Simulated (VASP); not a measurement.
VASP runs on Ni3Si (L1_2) share one base input (PBE GGA, plane waves, VASP's PBE PAW potentials (set 64)) and change the settings named in each case.

POSCAR:
```
Ni3Si
1
    3.5332220000     0.0000000000     0.0000000000
    0.0000000000     3.4466040000     0.0000000000
    0.0000000000     0.0000000000     3.5558220000
Si Ni
1 3
Direct
  0.0000000000   0.0000000000   0.0000000000
  0.0000000000   0.5000000000   0.5000000000
  0.5000000000   0.0000000000   0.5000000000
  0.5058990000   0.5000000000   0.0000000000
```

### INCAR
```
! general
SYSTEM   =  Ni3Si
PREC     =  Accurate
ENCUT    =  400
LREAL    =  .FALSE.
LASPH    =  .TRUE.

! electronic loop
EDIFF    =  1E-6
NELM     =  100
ALGO     =  Normal
LMAXMIX  =  4

! smearing
ISMEAR   =  1
SIGMA    =  0.1

! functional
GGA      =  PE

! ions
ISIF     =  2

! output
LWAVE    =  .FALSE.
LCHARG   =  .FALSE.
```

### KPOINTS
```
Automatic
0
G
 8 8 8
```

POTCAR, in this order: Si Ni (PBE.64 set). Program: vasp_std.

```csv
change,pressure (GPa),−TS (eV),electronic steps
base run,-1.20,0.0009,16
EDIFF = 1E-2,-0.07,0.0008,11
EDIFF = 1E-3,-1.03,0.0007,11
EDIFF = 1E-4,-2.13,0.0009,13
EDIFF = 1E-5,-0.59,0.0009,14
EDIFF = 1E-8,-1.32,0.0009,19
```

At EDIFF = 1E-5 and looser, the pressure scatters without a trend, between -0.07 and -2.13 GPa. This is leftover error of the electronic loop, not a property of the compound. Even from 1E-6 to 1E-8 the pressure still moves, from -1.20 to -1.32 GPa, so pressures need a tight EDIFF.

Left out are runs that ran out of time, are held back, or changed the cell or the kind of run, fixed moments of cells without a moment, rows past the twelfth, gaps on odd meshes, pressures of charged cells and columns that move by less than the noise.

The compound is Ni3Si in the L1_2 structure. The cell was not relaxed at this level, it is distorted from the ideal structure. The run is not spin-polarised, so no magnetic state was tried.
